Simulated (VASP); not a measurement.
# CuAuS4: single point with PBE

Crystal: CuAuS4.

```xyz
12
Lattice="4.0257 -0.0004 0.0005 -0.0008 6.9438 0.0011 -0.4376 0.0012 7.5387" Properties=species:S:1:pos:R:3 pbc="T T T"
Au    1.9931    0.0035    0.0949
Au    1.5162    3.3628    7.4778
S     0.1720    1.8668    5.0865
S     3.4715    5.0259    2.6615
S     1.4572    0.1976    5.1933
S     2.0827    3.6450    2.5317
S     2.1981    6.8543    2.2798
S     1.3357    3.2983    5.5119
S     0.6752    1.6836    0.5332
S     2.9546    5.2078    7.0847
Cu    3.7855    1.6792    2.6645
Cu   -0.2267    5.2090    5.0415
```

The cell was built by a generator and needn't be a form met in nature.

```
Program             : VASP 6.6.1
Task                : single point
Functional          : PBE
Potentials or basis : VASP PAW PBE potentials, release 64 (Au, S, Cu)
Cutoff              : 520 eV
k mesh              : 5 × 3 × 3
Occupations         : fermi-dirac, width 0.1 eV
Spin                : no spin polarisation
```

```
Pressure               : 15.2 GPa
Largest force          : 9.536 eV/Å
Band gap on the k mesh : 0.53 eV, indirect (least direct gap 1.03 eV)
```

Forces in eV/Å, atoms in the order of the input:
```
Au   1.132 -1.517 -2.911
Au   2.103  2.401  8.987
S   -2.219 -2.762 -2.065
S    0.420  1.940  1.036
S   -0.513 -0.778  0.633
S   -0.158 -1.831 -1.154
S    0.830 -0.107  2.629
S    0.998  2.582 -8.248
S   -3.368  0.249  1.624
S    0.636 -0.436  0.004
Cu  -0.203  0.000  0.128
Cu   0.342  0.260 -0.661
```

Stress tensor (GPa, compression positive):
```
10.95  3.39  1.35
 3.39 14.88  1.16
 1.35  1.16 19.77
```

Levels at points of the mesh, in eV from the valence-band top:
```tsv
k point	band 42	band 43	band 44	band 45	band 46	band 47	band 48	band 49	band 50	band 51
(0.00, 0.00, 0.00)	-1.11	-0.84	-0.72	-0.64	-0.51	0.53	1.39	1.60	1.84	2.55
```

Run time: 3.5 min on 1 thread of Intel(R) Xeon(R) 6975P-C (Granite Rapids), on a shared host, peak memory 0.43 GiB.

Caveat: so large a pressure means that the cell lies far from this level's equilibrium, or that cutoff or potentials fall short; spin-orbit coupling is left out, which moves the levels of the heavy elements; an odd mesh through Γ misses points on the zone boundary, where band edges often lie; forces of over 1 eV/Å show positions far from the minimum, so gaps and moduli don't describe the material at rest. PBE gaps usually lie below the measured ones, often by a third to a half.
